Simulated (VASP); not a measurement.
Calculation: PBEsol GGA, VASP's PBE PAW potentials (set 64) (plane waves; VASP).

VASP ran on this input.

POSCAR:
```
HgS
4.1634120
  0.0000000000   0.7071068246   0.7071068246
  0.7071068246   0.0000000000   0.7071068246
  0.7071068246   0.7071068246   0.0000000000
Hg S
1 1
Cartesian
  0.0000000000   0.0000000000   0.0000000000
  0.3535534123   0.3535534123   0.3535534123
```

### INCAR
```
# general
SYSTEM  = HgS
PREC    = Accurate
ENCUT   = 400   # plane-wave cut-off (eV)
LREAL   = .False.   # projection in real space or not
LASPH   = .True.   # aspherical one-centre terms
ICHARG  = 11

# electronic loop
EDIFF   = 1E-7   # SCF stop (eV)
NELM    = 100   # most electronic steps
ALGO    = Normal
LMAXMIX = 6   # l cut-off of mixed one-centre charges

# smearing
ISMEAR  = 0   # Gaussian
SIGMA   = 0.05

# functional
GGA     = PS

# output
LWAVE   = .False.
LCHARG  = .False.
LORBIT  = 11
```

**KPOINTS**
```
k-points along high-symmetry lines
15
Line-mode
Reciprocal
  0.000000   0.000000   0.000000 ! GAMMA
 -0.500000  -0.500000   0.000000 ! X

 -0.500000  -0.500000   0.000000 ! X
 -0.375000  -0.375000   0.250000 ! U

 -0.375000  -0.000000   0.375000 ! K
  0.000000   0.000000   0.000000 ! GAMMA

  0.000000   0.000000   0.000000 ! GAMMA
 -0.000000  -0.000000   0.500000 ! L

 -0.000000  -0.000000   0.500000 ! L
 -0.500000  -0.250000   0.250000 ! W

 -0.500000  -0.250000   0.250000 ! W
 -0.500000  -0.500000   0.000000 ! X
```

POTCAR, in this order: Hg S (PBE.64 set). Program: vasp_std. Read from the step before: CHGCAR.

What VASP printed:

OSZICAR:
```
       N       E                     dE             d eps       ncg     rms          rms(c)
DAV:   1     0.971661275894E+02    0.97166E+02   -0.78439E+03  2420   0.102E+03
DAV:   2    -0.742113022273E+00   -0.97908E+02   -0.93502E+02  2810   0.264E+02
DAV:   3    -0.446093481943E+01   -0.37188E+01   -0.36962E+01  2675   0.524E+01
DAV:   4    -0.448757210693E+01   -0.26637E-01   -0.26628E-01  2715   0.457E+00
DAV:   5    -0.448795173206E+01   -0.37963E-03   -0.37962E-03  2725   0.524E-01
DAV:   6    -0.448795964067E+01   -0.79086E-05   -0.79088E-05  2750   0.709E-02
DAV:   7    -0.448795983585E+01   -0.19518E-06   -0.19517E-06  2725   0.105E-02
DAV:   8    -0.448795984072E+01   -0.48617E-08   -0.47548E-08  2054   0.160E-03
   1 F= -.44879598E+01 E0= -.44863501E+01  d E =-.321945E-02
```

File OUTCAR:
```
 val. band max:        1.8392408043   @ k =   0.0000   0.0000   0.0000

 cond. band min:       1.9695958773   @ k =   0.0000   0.0000   0.0357



 k-point     1 :       0.0000    0.0000    0.0000
  band No.  band energies     occupation
      1     -11.3212      2.00000
      2      -5.1719      2.00000
      3      -5.1719      2.00000
      4      -5.1719      2.00000
      5      -4.2882      2.00000
      6      -4.2882      2.00000
      7       1.2644      2.00000
      8       1.8392      1.48778
      9       1.8392      1.48778
     10       1.8392      1.48777
     11       7.7990      0.00000
     12       7.7990      0.00000
     13       7.7990      0.00000

 k-point     2 :      -0.0357   -0.0357    0.0000
  band No.  band energies     occupation
      1     -11.3128      2.00000
      2      -5.1731      2.00000
      3      -5.1660      2.00000
      4      -5.1660      2.00000
      5      -4.2909      2.00000
      6      -4.2863      2.00000
      7       1.0808      2.00000
      8       1.8048      1.89676
      9       1.8048      1.89676
     10       2.0316      0.00000
     11       7.7010      0.00000
     12       7.8382      0.00000
     13       7.8382      0.00000

 k-point     3 :      -0.0714   -0.0714    0.0000
  band No.  band energies     occupation
      1     -11.2877      2.00000
      2      -5.1765      2.00000
      3      -5.1486      2.00000
      4      -5.1486      2.00000
      5      -4.2991      2.00000
      6      -4.2807      2.00000
      7       0.7588      2.00000
      8       1.7049      1.99999
      9       1.7049      1.99999
     10       2.3784      0.00000
     11       7.4475      0.00000
     12       7.9531      0.00000
     13       7.9531      0.00000

 k-point     4 :      -0.1071   -0.1071    0.0000
  band No.  band energies     occupation
      1     -11.2471      2.00000
      2      -5.1804      2.00000
      3      -5.1199      2.00000
      4      -5.1199      2.00000
...
```

The density is held fixed in this step, so its total energy and stress have no physical meaning. Unless said otherwise, spin-orbit coupling is left out, though it shifts the bands of the heavy elements here.

The compound is HgS in the zinc blende structure, metacinnabar; cinnabar is the stable form. It was relaxed first.
